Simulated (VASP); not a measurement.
# Ga36H4CN36O in VASP: single point with PBE+D3(BJ)

Aim: the single point of Ga36H4CN36O with PBE+D3(BJ).

All numbers are computed with VASP 6.6.1; they aren't measurements. Logs are shortened: lines on timing, memory, paths and dates and some standing lists are left out, and cuts for length are marked.

## Step 1: Starting point

The cell holds a slab with vacuum, 78 atoms: a = 9.567 Å, b = 10.370 Å, c = 21.944 Å, α = 90.00°, β = 90.00°, γ = 90.00°.

The cell was built by a generator and needn't be a form met in nature.

## Step 2: Single point, PBE+D3(BJ)

INCAR reads:

```
  PREC = Accurate
  ENCUT = 400
  EDIFF = 1E-7
  ISMEAR = 0
  SIGMA = 0.05
  LREAL = Auto
  LASPH = True
  NELM = 80
  ALGO = Normal
  ISIF = 2
  LWAVE = False
  LCHARG = False
  GGA = PE
  IVDW = 12
  ISYM = 0
```

KPOINTS reads:

```
regular mesh
0
Gamma
  1 1 1
```

POSCAR reads:

```
Ga36H4CN36O
1.0
    9.5670000000      0.0000000000      0.0000000000
    0.0000000000     10.3700000000      0.0000000000
    0.0000000000      0.0000000000     21.9440950296
Ga N O C H
36 36 1 1 4
Direct
    0.1666666667      0.0000000000      0.1139258646
    0.0000000000      0.2500000000      0.1558772417
    0.0000000000      0.0000000000      0.2397799957
    0.1666666667      0.2500000000      0.2817313728
    0.1666666667      0.0000000000      0.3656341268
    0.0000000000      0.2500000000      0.4075855039
    0.1666666667      0.5000000000      0.1139258646
    0.0000000000      0.7500000000      0.1558772417
    0.0000000000      0.5000000000      0.2397799957
    0.1666666667      0.7500000000      0.2817313728
    0.1666666667      0.5000000000      0.3656341268
    0.0000000000      0.7500000000      0.4075855039
    0.5000000000      0.0000000000      0.1139258646
    0.3333333333      0.2500000000      0.1558772417
    0.3333333333      0.0000000000      0.2397799957
    0.5000000000      0.2500000000      0.2817313728
    0.5000000000      0.0000000000      0.3656341268
    0.3333333333      0.2500000000      0.4075855039
    0.5000000000      0.5000000000      0.1139258646
    0.3333333333      0.7500000000      0.1558772417
    0.3333333333      0.5000000000      0.2397799957
    0.5000000000      0.7500000000      0.2817313728
    0.5000000000      0.5000000000      0.3656341268
    0.3333333333      0.7500000000      0.4075855039
    0.8333333333      0.0000000000      0.1139258646
    0.6666666667      0.2500000000      0.1558772417
    0.6666666667      0.0000000000      0.2397799957
    0.8333333333      0.2500000000      0.2817313728
    0.8333333333      0.0000000000      0.3656341268
    0.6666666667      0.2500000000      0.4075855039
    0.8333333333      0.5000000000      0.1139258646
    0.6666666667      0.7500000000      0.1558772417
    0.6666666667      0.5000000000      0.2397799957
    0.8333333333      0.7500000000      0.2817313728
    0.8333333333      0.5000000000      0.3656341268
    0.6666666667      0.7500000000      0.4075855039
    0.1666666667      0.1885000000      0.1139258646
    0.0000000000      0.4385000000      0.1558772417
    0.0000000000      0.1885000000      0.2397799957
    0.1666666667      0.4385000000      0.2817313728
    0.1666666667      0.1885000000      0.3656341268
    0.0000000000      0.4385000000      0.4075855039
    0.1666666667      0.6885000000      0.1139258646
    0.0000000000      0.9385000000      0.1558772417
    0.0000000000      0.6885000000      0.2397799957
    0.1666666667      0.9385000000      0.2817313728
    0.1666666667      0.6885000000      0.3656341268
    0.0000000000      0.9385000000      0.4075855039
    0.5000000000      0.1885000000      0.1139258646
    0.3333333333      0.4385000000      0.1558772417
    0.3333333333      0.1885000000      0.2397799957
    0.5000000000      0.4385000000      0.2817313728
    0.5000000000      0.1885000000      0.3656341268
    0.3333333333      0.4385000000      0.4075855039
    0.5000000000      0.6885000000      0.1139258646
    0.3333333333      0.9385000000      0.1558772417
    0.3333333333      0.6885000000      0.2397799957
    0.5000000000      0.9385000000      0.2817313728
    0.5000000000      0.6885000000      0.3656341268
    0.3333333333      0.9385000000      0.4075855039
    0.8333333333      0.1885000000      0.1139258646
    0.6666666667      0.4385000000      0.1558772417
    0.6666666667      0.1885000000      0.2397799957
    0.8333333333      0.4385000000      0.2817313728
    0.8333333333      0.1885000000      0.3656341268
    0.6666666667      0.4385000000      0.4075855039
    0.8333333333      0.6885000000      0.1139258646
    0.6666666667      0.9385000000      0.1558772417
    0.6666666667      0.6885000000      0.2397799957
    0.8333333333      0.9385000000      0.2817313728
    0.8333333333      0.6885000000      0.3656341268
    0.6666666667      0.9385000000      0.4075855039
    0.3333333333      0.7500000000      0.4872606966
    0.3358588876      0.6218190607      0.5081568397
    0.3357713412      0.6264132977      0.5577077405
    0.2437172177      0.5678736334      0.4930418976
    0.4300619795      0.5709971054      0.4930397988
    0.3333333333      0.9385000000      0.4540672566
```

Potentials or basis: VASP PAW PBE potentials, release 64 (Ga_d, N, O, C, H).

Command:

```bash
> cat potpaw_PBE.64/Ga_d/POTCAR potpaw_PBE.64/N/POTCAR potpaw_PBE.64/O/POTCAR potpaw_PBE.64/C/POTCAR potpaw_PBE.64/H/POTCAR > POTCAR
> mpirun -np 8 vasp_gam > vasp.out
```

OUTCAR:

```text
PREC = Accurate
   ENCUT = 400
   EDIFF = 1E-7
   ISMEAR = 0
   LREAL = Auto
   LASPH = True
   NELM = 80
   ISIF = 2
   GGA = PE
   IVDW = 12
   ISYM = 0
 IVDW          = 12

 ion  position               nearest neighbor table
   1  0.167  0.000  0.114-  56 1.95  44 1.95  37 1.95
   2  0.000  0.250  0.156-  39 1.95  37 1.95  61 1.95  38 1.95
   3  0.000  0.000  0.240-  44 1.95  46 1.95  70 1.95  39 1.95
   4  0.167  0.250  0.282-  41 1.95  51 1.95  39 1.95  40 1.95
   5  0.167  0.000  0.366-  46 1.95  60 1.95  48 1.95  41 1.95
   6  0.000  0.250  0.408-  41 1.95  65 1.95  42 1.95
   7  0.167  0.500  0.114-  50 1.95  38 1.95  43 1.95
   8  0.000  0.750  0.156-  45 1.95  43 1.95  67 1.95  44 1.95
   9  0.000  0.500  0.240-  38 1.95  40 1.95  64 1.95  45 1.95
  10  0.167  0.750  0.282-  47 1.95  57 1.95  45 1.95  46 1.95
  11  0.167  0.500  0.366-  40 1.95  54 1.95  42 1.95  47 1.95
  12  0.000  0.750  0.408-  47 1.95  71 1.95  48 1.95
  13  0.500  0.000  0.114-  56 1.95  68 1.95  49 1.95
  14  0.333  0.250  0.156-  51 1.95  37 1.95  49 1.95  50 1.95
  15  0.333  0.000  0.240-  56 1.95  46 1.95  58 1.95  51 1.95
  16  0.500  0.250  0.282-  53 1.95  51 1.95  63 1.95  52 1.95
  17  0.500  0.000  0.366-  58 1.95  60 1.95  72 1.95  53 1.95
[... 40 lines left out ...]
  58  0.500  0.938  0.282-  17 1.95  15 1.95  27 1.95  22 1.95
  59  0.500  0.688  0.366-  22 1.95  24 1.95  36 1.95  23 1.95
  60  0.333  0.938  0.408-  78 1.02   5 1.95  17 1.95  24 1.95
  61  0.833  0.188  0.114-  26 1.95   2 1.95  25 1.95
  62  0.667  0.438  0.156-  33 1.95  31 1.95  19 1.95  26 1.95
  63  0.667  0.188  0.240-  26 1.95  28 1.95  16 1.95  27 1.95
  64  0.833  0.438  0.282-  35 1.95  33 1.95   9 1.95  28 1.95
  65  0.833  0.188  0.366-  28 1.95  30 1.95   6 1.95  29 1.95
  66  0.667  0.438  0.408-  35 1.95  23 1.95  30 1.95
  67  0.833  0.688  0.114-  32 1.95   8 1.95  31 1.95
  68  0.667  0.938  0.156-  27 1.95  25 1.95  13 1.95  32 1.95
  69  0.667  0.688  0.240-  32 1.95  34 1.95  22 1.95  33 1.95
  70  0.833  0.938  0.282-  29 1.95  27 1.95   3 1.95  34 1.95
  71  0.833  0.688  0.366-  34 1.95  36 1.95  12 1.95  35 1.95
  72  0.667  0.938  0.408-  29 1.95  17 1.95  36 1.95
  73  0.333  0.750  0.487-  74 1.41  24 1.75
  74  0.336  0.622  0.508-  75 1.09  77 1.10  76 1.10  73 1.41
  75  0.336  0.626  0.558-  74 1.09
  76  0.244  0.568  0.493-  74 1.10
  77  0.430  0.571  0.493-  74 1.10
  78  0.333  0.938  0.454-  60 1.02

IMPORTANT INFORMATION: All symmetrisations will be switched off!
NOSYMM: (Re-)initialisation of all symmetry stuff for point group C_1.

----------------------------------------------------------------------------------------

                                     Primitive cell

  volume of cell :    2177.0691

  direct lattice vectors                    reciprocal lattice vectors
     9.567000000  0.000000000  0.000000000     0.104525975  0.000000000  0.000000000
     0.000000000 10.370000000  0.000000000     0.000000000  0.096432015  0.000000000
     0.000000000  0.000000000 21.944095030     0.000000000  0.000000000  0.045570346

  length of vectors
     9.567000000 10.370000000 21.944095030     0.104525975  0.096432015  0.045570346

  position of ions in fractional coordinates (direct lattice)
     0.166666667  0.000000000  0.113925865
     0.000000000  0.250000000  0.155877242
     0.000000000  0.000000000  0.239779996
     0.166666667  0.250000000  0.281731373
     0.166666667  0.000000000  0.365634127
     0.000000000  0.250000000  0.407585504
[... 70 lines left out ...]
     0.430061980  0.570997105  0.493039799
     0.333333333  0.938500000  0.454067257

  ion indices of the primitive-cell ions
   primitive index   ion index
                 1           1
                 2           2
                 3           3
                 4           4
                 5           5
                 6           6
[... 70 lines left out ...]
                77          77
                78          78

----------------------------------------------------------------------------------------

 KPOINTS: regular mesh

Automatic generation of k-mesh.
 Grid dimensions read from file:
 generate k-points for:    1    1    1

 Generating k-lattice:

  Cartesian coordinates                     Fractional coordinates (reciprocal lattice)
     0.104525975  0.000000000  0.000000000     1.000000000  0.000000000  0.000000000
     0.000000000  0.096432015  0.000000000     0.000000000  1.000000000  0.000000000
     0.000000000  0.000000000  0.045570346     0.000000000  0.000000000  1.000000000

  Length of vectors
     0.104525975  0.096432015  0.045570346

  Shift w.r.t. Gamma in fractional coordinates (k-lattice)
     0.000000000  0.000000000  0.000000000

 Subroutine IBZKPT returns following result:
 ===========================================

 Found      1 irreducible k-points:

 Following reciprocal coordinates:
            Coordinates               Weight
  0.000000  0.000000  0.000000      1.000000
   k-points           NKPTS =      1   k-points in BZ     NKDIM =      1   number of bands    NBANDS=    400
   number of dos      NEDOS =    301   number of ions     NIONS =     78
   total plane-waves  NPLWV = 645120
   dimension x,y,z NGX =    64 NGY =   70 NGZ =  144
   dimension x,y,z NGXF=   128 NGYF=  140 NGZF=  288
   ions per type =              36  36   1   1   4
   NGX,Y,Z   is equivalent  to a cutoff of  11.12, 11.22, 10.91 a.u.
   NGXF,Y,Z  is equivalent  to a cutoff of  22.24, 22.44, 21.82 a.u.
 SYSTEM =  unknown system
   PREC   = accura    normal or accurate (medium, high low for compatibility)
   ISTART =      0    job   : 0-new  1-cont  2-samecut
   ICHARG =      2    charge: 1-file 2-atom 10-const
   ISPIN  =      1    spin polarized calculation?
   LNONCOLLINEAR =      F non collinear calculations
   LSORBIT =      F    spin-orbit coupling
   LASPH  =      T    aspherical Exc in radial PAW
   ENCUT  =  400.0 eV  29.40 Ry    5.42 a.u.  15.60 16.91 35.79*2*pi/ulx,y,z
   NELM   =     80;   NELMIN=  2; NELMDL= -5     # of ELM steps
   EDIFF  = 0.1E-06   stopping-criterion for ELM
   LREAL  =      T    real-space projection
   EDIFFG = 0.1E-05   stopping-criterion for IOM
   NSW    =      0    number of steps for IOM
   IBRION =     -1    ionic relax: 0-MD 1-quasi-New 2-CG
   NFREE  =      0    steps in history (QN), initial steepest desc. (CG)
   ISIF   =      2    stress and relaxation
   ISYM   =      0    0-nonsym 1-usesym 2-fastsym
   POTIM  = 0.5000    time-step for ionic-motion
   TEBEG  =    0.0;   TEEND  =   0.0 temperature during run
   PSTRESS=    0.0 pullay stress
   NELECT =     662.0000    total number of electrons
   NUPDOWN=      -1.0000    fix difference up-down
   EMIN   =  10.00;   EMAX   =-10.00  energy-range for DOS
   EFERMI =   0.00;   METHOD = LEGACY
   ISMEAR =     0;   SIGMA  =   0.05  broadening in eV -4-tet -1-fermi 0-gaus
   EFERMI_NEDOS =   21; number of points for ismear=-14 and -15
   IALGO  =     38    algorithm
   IMIX   =      4    mixing-type and parameters
     AMIX     =   0.40;   BMIX     =  1.00
     AMIX_MAG =   1.60;   BMIX_MAG =  1.00
  volume/ion in A,a.u.               =      27.91       188.35
  Fermi-wavevector in a.u.,A,eV,Ry     =   1.100872  2.080346 16.489156  1.211919
  Thomas-Fermi vector in A             =   2.237290
   LORBIT       =      0    0 simple, 1 ext, 2 COOP (PROOUT), +10 PAW based schemes
   GGA     = PE    functional components
   LHFCALC =     F    Hartree Fock is set to
   AEXX    =    0.0000 exact exchange contribution
   IVDW    =    12    specifies the selected vdW correction
   LEPSILON=     F    determine dielectric tensor
   LRPA    =     F    only Hartree local field effects (RPA)
 non-spin polarized calculation
 Gauss-broadening in eV      SIGMA  =   0.05
  energy-cutoff  :      400.00
  volume of cell :     2177.07
 maximum number of plane-waves:     19763
 NGX is ok and might be reduce to    64
   NGX = 31   NGY = 33   NGZ = 71

 number of electron     661.9999809 magnetization

 Free energy of the ion-electron system (eV)
  ---------------------------------------------------
  ext. energy  EPLUGINS =         0.00000000
  ---------------------------------------------------
  free energy    TOTEN  =      -442.15252982 eV

  energy without entropy =     -442.15252981  energy(sigma->0) =     -442.15252981

 E-fermi :  -0.6581     XC(G=0):  -5.3199

 val. band max:       -0.8593950265   @ k =   0.0000   0.0000   0.0000
 cond. band min:      -0.4567849906   @ k =   0.0000   0.0000   0.0000
 fundamental gap:      0.4026100358
 Fermi energy:        -0.6580844238

 k-point     1 :       0.0000    0.0000    0.0000
  band No.  band energies     occupation
      1     -20.4548      2.00000
      2     -17.2264      2.00000
      3     -16.9708      2.00000
      4     -16.8782      2.00000
      5     -16.8459      2.00000
      6     -16.8405      2.00000
[... 335 lines left out ...]
    342       1.0520      0.00000
    343       2.5522      0.00000
 [bands above 343 left out]

------------------------ aborting loop because EDIFF is reached ----------------------------------------

 Edisp (eV)  -13.98757

 E8    (eV) :    -5.7994

  FORCE on cell =-STRESS in cart. coord.  units (eV):
  Direction    XX          YY          ZZ          XY          YZ          ZX
  --------------------------------------------------------------------------------------
  -------------------------------------------------------------------------------------
  Total      -7.42040   -44.26031   -15.02388    -0.03767    -2.01451     0.04048
  in kB      -5.46092   -32.57263   -11.05657    -0.02773    -1.48255     0.02979
  external pressure =      -16.36 kB  Pullay stress =        0.00 kB

 VOLUME and BASIS-vectors are now :
 -----------------------------------------------------------------------------
  energy-cutoff  :      400.00
  volume of cell :     2177.07
      direct lattice vectors                 reciprocal lattice vectors
     9.567000000  0.000000000  0.000000000     0.104525975  0.000000000  0.000000000
     0.000000000 10.370000000  0.000000000     0.000000000  0.096432015  0.000000000
     0.000000000  0.000000000 21.944095030     0.000000000  0.000000000  0.045570346

 POSITION                                       TOTAL-FORCE (eV/Angst)
 -----------------------------------------------------------------------------------
      1.59450      0.00000      2.50000         0.003471      1.970278      1.452107
      0.00000      2.59250      3.42059         0.017550     -1.022139     -1.519650
      0.00000      0.00000      5.26176        -0.085852      0.348848      0.384717
      1.59450      2.59250      6.18234         0.016693      0.411696     -0.494081
      1.59450      0.00000      8.02351        -0.867386     -0.682303      1.053988
      0.00000      2.59250      8.94410        -0.073760      2.068688     -1.440835
[... 70 lines left out ...]
      4.11440      5.92124     10.81931         0.122834     -0.276128      0.017564
      3.18900      9.73224      9.96410         0.002177      0.600303      0.320552
 -----------------------------------------------------------------------------------
    total drift:                               -0.000500      0.010198     -0.004416

  FREE ENERGIE OF THE ION-ELECTRON SYSTEM (eV)
  ---------------------------------------------------
  free  energy   TOTEN  =      -456.1400993586 eV

  energy  without entropy=     -456.1400993534  energy(sigma->0) =     -456.14009936
```

Wall time 5.5 min (8 MPI ranks of Intel Xeon Platinum 8488C (Sapphire Rapids), shared host); peak memory 0.42 GiB.

What came out:

| Property | Result |
| --- | --- |
| Free energy | -456.1401 eV |
| Largest force | 3.016 eV/Å |
| Band gap on the k mesh | 0.40 eV, direct |
| Dispersion energy per atom | -0.179 eV |

Forces on the atoms (eV/Å):
```
Ga   0.003  1.970  1.452
Ga   0.018 -1.022 -1.520
Ga  -0.086  0.349  0.385
Ga   0.017  0.412 -0.494
Ga  -0.867 -0.682  1.054
Ga  -0.074  2.069 -1.441
Ga  -0.006  1.995  1.439
Ga  -0.027 -1.124 -1.469
Ga   0.008  0.372  0.420
Ga  -0.117 -0.043 -0.213
Ga  -0.006 -0.856  1.442
Ga   0.262  1.783 -1.449
Ga  -0.002  1.970  1.454
Ga  -0.001 -1.033 -1.531
Ga  -0.001  0.370  0.218
Ga  -0.016  0.412 -0.495
Ga   0.868 -0.683  1.052
Ga  -0.002  2.497 -1.692
Ga   0.008  1.995  1.440
Ga  -0.001 -1.109 -1.485
Ga  -0.001  0.350  0.440
Ga   0.117 -0.042 -0.215
Ga   0.005 -0.857  1.440
Ga  -0.010  0.157 -2.173
Ga  -0.001  1.949  1.483
Ga  -0.017 -1.022 -1.520
Ga   0.087  0.349  0.384
Ga  -0.001  0.358 -0.416
Ga   0.000 -1.001  1.433
Ga   0.076  2.068 -1.441
Ga  -0.001  2.020  1.398
Ga   0.028 -1.124 -1.470
Ga  -0.007  0.371  0.419
Ga  -0.001  0.233 -0.453
Ga   0.000 -1.042  1.499
Ga  -0.256  1.784 -1.451
N    0.001 -0.649  0.275
N    0.011 -0.596 -1.120
N    0.023 -0.051  0.867
N    0.012 -0.099 -0.819
N    0.114 -0.702  1.251
N    0.017 -0.716 -0.256
N    0.003 -0.633  0.270
N    0.020 -0.546 -1.092
N   -0.033  0.026  0.739
N    0.288  0.039 -0.436
N   -0.085 -0.287  0.580
N    0.205 -0.532 -0.253
N   -0.001 -0.649  0.276
N    0.000 -0.586 -1.133
N    0.001 -0.067  0.881
N   -0.012 -0.099 -0.819
N   -0.114 -0.702  1.251
N   -0.001 -1.278 -0.670
N   -0.003 -0.633  0.270
N    0.000 -0.552 -1.098
N    0.001  0.033  0.770
N   -0.288  0.038 -0.436
N    0.084 -0.287  0.583
N   -0.004  0.399 -1.291
N    0.001 -0.664  0.267
N   -0.011 -0.596 -1.120
N   -0.024 -0.051  0.867
N    0.000 -0.054 -0.814
N    0.000 -0.586  1.154
N   -0.016 -0.716 -0.255
N    0.001 -0.628  0.259
N   -0.020 -0.546 -1.092
N    0.032  0.025  0.740
N    0.000 -0.001 -0.796
N    0.000 -0.510  1.179
N   -0.206 -0.533 -0.252
O   -0.008  0.069  1.272
C   -0.024 -0.080  1.142
H    0.013 -0.250  0.568
H   -0.093 -0.266  0.026
H    0.123 -0.276  0.018
H    0.002  0.600  0.321
```

Levels at points of the mesh, in eV from the valence-band top:
```csv
k point,band 329,band 330,band 331,band 332,band 333,band 334
"(0.00, 0.00, 0.00)",-0.20,-0.19,0.00,0.40,1.26,1.36
```

Caveat: the cutoff is under 1.25 times the usual one of these potentials, so pressure, stress and relaxed cells hold a basis-set (Pulay) error. Expect the measured gap to be larger: semilocal functionals such as PBE lack the derivative discontinuity.
